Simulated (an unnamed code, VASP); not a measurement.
# Cross-check of Hf16Si56H22O43 (amorphous HfO2 on Si(100), 5.5 A) between VASP and the unnamed code, part 2 of 2

One calculation is typed for both programs; each brings its own data sets. How far apart do they land? Of the first pair: The structure shown is the start of the unnamed-code relaxation below; VASP solves that cell, so the two are compared at the walk's first step.

VASP 6.6.1 and the unnamed code.

So far: Set-up; the unnamed code: relaxation, PBE; VASP: single point, PBE, start cell, pair 1.

**4. Differences**

Known differences besides the potentials themselves: the data sets hold 920 valence electrons in the unnamed code (on its default PAW (the set named soft_2) files) and 664 in VASP; the cutoff is 420 eV in the unnamed code and 520 eV in VASP (PREC = Accurate, projectors in real space). Total energies have different zeros and are not compared.

Forces on 9 of the 137 atoms, those with the largest forces and the largest differences (eV/Å; atoms numbered as in POSCAR):

| atom | unnamed code x, y, z | VASP x, y, z |
| --- | --- | --- |
| Si39 | 0.174, -0.408, -2.066 | 0.180, -0.436, -2.144 |
| Si41 | 0.499, 0.389, -1.675 | 0.471, 0.417, -1.740 |
| Si53 | -0.872, -0.229, -1.240 | -0.872, -0.234, -1.293 |
| Si55 | 0.542, -0.029, -1.399 | 0.548, -0.018, -1.445 |
| Hf82 | -0.234, 0.004, -1.655 | -0.315, -0.092, -1.654 |
| Hf83 | 0.229, 0.177, -1.848 | 0.150, 0.209, -1.866 |
| O99 | 0.025, 0.161, 1.125 | 0.047, 0.209, 1.364 |
| O103 | -0.085, 0.371, 1.303 | -0.137, 0.442, 1.506 |
| O117 | -0.041, -0.198, 0.608 | 0.033, -0.012, 0.475 |

The forces differ by 55 meV/Å r.m.s., which is 14.2 % of the r.m.s. force of 0.385 eV/Å (both taken over all components). Where the cell holds vacuum, a pressure given here is an average over it and none of the material.

**5. The unnamed code: relaxation, PBE**

This run makes the geometry at which the two programs are then compared.

The structure compared here is the end of the unnamed-code relaxation.

This is the run of step 2 again, met here at its other cell.

**6. VASP: single point, PBE, relaxed atoms in a fixed cell, pair 2**

The same cell, functional, mesh and smearing now go to VASP, with its own data sets.

INCAR

```
SYSTEM = Hf16Si56H22O43
PREC = Accurate
ENCUT = 520
EDIFF = 1E-06
NELM = 120
ISMEAR = -1
SIGMA = 0.025
LREAL = Auto
ALGO = Normal
GGA = PE
NBANDS = 427
LASPH = .TRUE.
LORBIT = 11
LWAVE = .FALSE.
LCHARG = .FALSE.
ISIF = 2
GGA_COMPAT = .FALSE.
EFERMI = MIDGAP
```

POSCAR

```
Hf16Si56H22O43
1.0
   10.9000000000      0.0000000000      0.0000000000
    0.0000000000     10.9000000000      0.0000000000
    0.0000000000      0.0000000000     28.6937100000
Si H Hf O
56 22 16 43
Direct
    0.0000500000      0.9976900000      0.2312400000
    0.1250500000      0.1250500000      0.0871600000
    0.0000500000      0.2500500000      0.1346500000
    0.1254300000      0.3768500000      0.1819800000
    0.2500500000      0.0000500000      0.1346500000
    0.3757200000      0.1256000000      0.1814200000
    0.2559200000      0.2558400000      0.2286800000
    0.3750500000      0.3750500000      0.0871600000
    0.1318100000      0.1268300000      0.2737600000
    0.0166900000      0.2542000000      0.3204200000
    0.1171600000      0.4022700000      0.3670900000
    0.2467400000      0.9936000000      0.3200800000
    0.3869400000      0.0919800000      0.3690400000
    0.3737500000      0.3804300000      0.2801000000
    0.0000200000      0.5014900000      0.2293700000
    0.1250500000      0.6250500000      0.0871600000
    0.0000500000      0.7500500000      0.1346500000
    0.1239500000      0.8748400000      0.1821400000
    0.2500500000      0.5000500000      0.1346500000
    0.3741500000      0.6235500000      0.1827600000
    0.2446300000      0.7473500000      0.2295400000
    0.3750500000      0.8750500000      0.0871600000
    0.1198100000      0.6263500000      0.2801700000
    0.9947200000      0.7427300000      0.3344800000
    0.1439800000      0.8650300000      0.3734000000
    0.2691300000      0.5278300000      0.3270800000
    0.2971400000      0.6361300000      0.4066000000
    0.3769200000      0.8658700000      0.2762000000
    0.4960300000      0.9982200000      0.2291700000
    0.6250500000      0.1250500000      0.0871600000
[... 101 atom lines left out ...]
    0.2564100000      0.2203200000      0.6087000000
    0.4719200000      0.2140000000      0.4814800000
    0.6826500000      0.3540500000      0.4198600000
    0.2717700000      0.0935600000      0.5173500000
    0.8056200000      0.5986700000      0.4258400000
    0.2160200000      0.9114300000      0.6389800000
```

KPOINTS

```
Automatic mesh
0
Gamma
1 1 1
0 0 0
```

Potentials, in the order of the species: Si, H, Hf_pv and O (PBE family, release 64).

Command:

```bash
$ export OMP_NUM_THREADS=4
$ mpirun -np 1 vasp_gam
```

Numbers of over 12 decimals in the logs are rounded to 6 here.

What it wrote:

```text
[... set-up lines as in an earlier step ...]
 entering main loop
       N       E                     dE             d eps       ncg     rms          rms(c)
DAV:   1     0.569757182437E+04    0.56976E+04   -0.33840E+05   918   0.139E+03
DAV:   2    -0.285013482016E+03   -0.59826E+04   -0.57024E+04  1081   0.328E+02
DAV:   3    -0.102705405034E+04   -0.74204E+03   -0.73683E+03  1052   0.111E+02
DAV:   4    -0.105402642677E+04   -0.26972E+02   -0.26859E+02  1036   0.229E+01
[...]
DAV:  30    -0.932988495409E+03   -0.24075E-05   -0.12954E-07   668   0.316E-04    0.237E-04
DAV:  31    -0.932988497389E+03   -0.19798E-05   -0.13650E-07   644   0.277E-04    0.149E-04
DAV:  32    -0.932988497804E+03   -0.41563E-06   -0.44992E-08   676   0.185E-04
   1 F= -.93298850E+03 E0= -.93298850E+03  d E =-.111080E-05
```

From OUTCAR (step 6):

```text
  FREE ENERGIE OF THE ION-ELECTRON SYSTEM (eV)
  ---------------------------------------------------
  free  energy   TOTEN  =      -932.9884978044 eV

  energy  without entropy=     -932.9884966936  energy(sigma->0) =     -932.98849725
```

**7. Differences**

What differs besides the data sets and the points named for the pairs above, as far as they apply: the data sets hold 920 valence electrons in the unnamed code (on its default PAW (the set named soft_2) files) and 664 in VASP. Total energies have different zeros and are not compared.

The two programs side by side:

| quantity | unnamed code | VASP | difference |
| --- | --- | --- | --- |
| gap on the k mesh (eV) | 0.707 | 0.707 | 0.000 |

Forces on 10 of the 137 atoms, those with the largest forces and the largest differences (eV/Å; atoms numbered as in POSCAR):

| atom | unnamed code x, y, z | VASP x, y, z |
| --- | --- | --- |
| Si2 | 0.448, 0.479, 0.216 | 0.451, 0.484, 0.203 |
| Si8 | 0.437, 0.442, 0.216 | 0.443, 0.447, 0.204 |
| Si16 | -0.451, -0.458, 0.252 | -0.456, -0.463, 0.241 |
| Si22 | -0.459, -0.503, 0.254 | -0.464, -0.508, 0.243 |
| Si30 | -0.433, -0.432, 0.231 | -0.438, -0.439, 0.221 |
| Si36 | -0.492, -0.518, 0.256 | -0.497, -0.523, 0.244 |
| Si44 | 0.424, 0.466, 0.230 | 0.429, 0.471, 0.220 |
| O99 | 0.008, 0.001, 0.008 | 0.030, 0.060, 0.253 |
| O103 | -0.007, -0.004, 0.006 | -0.080, 0.113, 0.200 |
| O117 | 0.006, 0.000, 0.009 | 0.063, 0.187, -0.156 |

The forces differ by 55 meV/Å r.m.s., which is 46.2 % of the r.m.s. force of 0.119 eV/Å (both taken over all components). A gap on the mesh is an upper bound, since the band edges may lie between its points; neither run holds spin-orbit coupling, which can move the band edges of a compound of Hf. Where the cell holds vacuum, a pressure given here is an average over it and none of the material.

**8. What came out**

```json
{"r.m.s. force difference (single point, PBE, start cell, pair 1)": "14 % of the r.m.s. force", "r.m.s. force difference (single point, PBE, relaxed atoms in a fixed cell, pair 2)": "55 meV/Å"}
```

**Reading.** The r.m.s. force difference is 14 % of the r.m.s. force (single point, PBE, start cell, pair 1), beyond the 3 % picked in this series as the mark of a large difference. The data sets hold unlike numbers of valence electrons (920 in the unnamed code and 664 in VASP), so part of the differences may come from the potentials. What causes the difference of the single point, PBE, start cell, pair 1 pair stays open here. What causes the difference of the single point, PBE, relaxed atoms in a fixed cell, pair 2 pair stays open here. Such differences can come from data sets, numerical settings and the points named under the comparisons, not from the functional's error against experiment.

[Lines on the potential files, build, host, timing and source positions are cut from VASP's logs without a mark.]

[Logs are printed without paths, hosts, clocks, repeated set-up lines and the standing remarks that a program may print on its own settings, such as how far it seeks lower states.]

[Hosts, paths, dates, database ids (printed as entryN), source tags and the programs' standing remarks are cut or masked in the printed files.]

[VASP runs that did not converge can be left out without a line of their own.]
